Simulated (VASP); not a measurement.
A (001) film of CdTe (zinc blende) is held to a substrate: both in-plane axes are strained alike, while the normal axis and the ions relax (no surfaces; a periodic cell). The starting cell, whose in-plane axes set the zero of strain (it is slightly off cubic, and its normal axis relaxes from 6.399 to 6.432 Å in the row without strain):

```cif
data_Cd2Te2
_chemical_formula_sum 'Cd2 Te2'
_space_group_name_H-M_alt 'I-4m2'
_space_group_IT_number 119
_space_group_name_Hall 'I -4 -2'
_cell_length_a 4.53352
_cell_length_b 4.53352
_cell_length_c 6.39878
_cell_angle_alpha 90.000
_cell_angle_beta 90.000
_cell_angle_gamma 90.000
loop_
_atom_site_label
_atom_site_type_symbol
_atom_site_symmetry_multiplicity
_atom_site_Wyckoff_symbol
_atom_site_fract_x
_atom_site_fract_y
_atom_site_fract_z
_atom_site_occupancy
Cd1 Cd 2 a 0.00000 0.00000 0.00000 1
Te1 Te 2 d 0.50000 0.00000 0.25000 1
```

The numbers are results of LDA (Ceperley-Alder, Perdew-Zunger), VASP's LDA PAW potentials (set 64) (plane waves; VASP), not measurements. The films relaxed at 500 eV, and energies and bands are at 400 eV on a 5×5×4 Γ-centred mesh. The zero of strain is slightly compressed in plane against the relaxed cubic crystal, so part of the energies' asymmetry between compression and tension comes from this choice of zero. The normal strain counts from the row without strain; gaps come from mesh and path in this cell's own zone, into which the crystal's zone is folded, and 0.00 means none. mBJ runs use the same cells.

Unless said otherwise, spin-orbit coupling is left out, though it shifts the bands of the heavy elements here.

```csv
in-plane strain (%),strain along the normal (%),E over the lowest row (meV/atom),"gap, LDA (eV)","gap, mBJ (eV)"
-3,?,?,?,?
-2,+2.64,5.0,0.61,1.88
-1,+1.32,1.5,0.62,1.90
+0,+0.00,0.0,0.63,1.91
+1,-1.38,0.2,0.57,1.85
+2,-2.83,2.1,0.51,1.79
+3,?,?,?,?
```

Q: Some entries are withheld; supply them.

A: 
- -3, strain along the normal (%): +3.99
- -3, E over the lowest row (meV/atom): 10.7
- -3, gap, LDA (eV): 0.59
- -3, gap, mBJ (eV): 1.86
- +3, strain along the normal (%): -4.24
- +3, E over the lowest row (meV/atom): 5.9
- +3, gap, LDA (eV): 0.44
- +3, gap, mBJ (eV): 1.72

Runs of the series that failed, ran out of time, didn't relax or are held back are left out.

The compound is CdTe in the zinc blende structure.
